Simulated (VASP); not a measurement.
Here is the system:

```xyz
2
Lattice="0.0000 2.9514 2.9514 2.9514 0.0000 2.9514 2.9514 2.9514 0.0000" Properties=species:S:1:pos:R:3 pbc="T T T"
Li     0.0000     0.0000     0.0000
I      2.9514     2.9514     2.9514
```

Computed with PBEsol GGA, VASP's PBE PAW potentials (set 64) (plane waves; VASP 6.6.1). Run with 600 eV cut-off, 8×8×8 Γ-centred mesh, Gaussian smearing of 0.050 eV, potentials Li_sv I.

Stress in GPa, positive for a compressed cell; the cube axes lie along x, y and z, and the ions stay on their sites.

| strain | σxx | σyy | σzz |
|---|---|---|---|
| none | -0.02 | -0.02 | -0.02 |
| εxx = +2.0 %, εyy = +2.0 %, εzz = +2.0 % | -1.20 | -1.20 | -1.20 |
| εxx = +1.0 %, εyy = +1.0 % | -0.54 | -0.54 | -0.27 |

**Question.** Fit C11 and C12 to these rows, and predict the stress for εzz = +4.0 %.

**Answer.** Least squares on Δσ_i = −C11 ε_i − C12 (ε_j + ε_k) over all components shown gives C11 = 38 GPa and C12 = 11 GPa, and so σxx, σyy, σzz = -0.45, -0.45, -1.53 GPa. The run gave -0.47, -0.47, -1.35 GPa; the difference holds the non-linear terms and numerical noise.

Left out are shears, moved atoms, failed runs and, from the fit, strains over 2.5 %.

The compound is LiI in the rock salt structure.
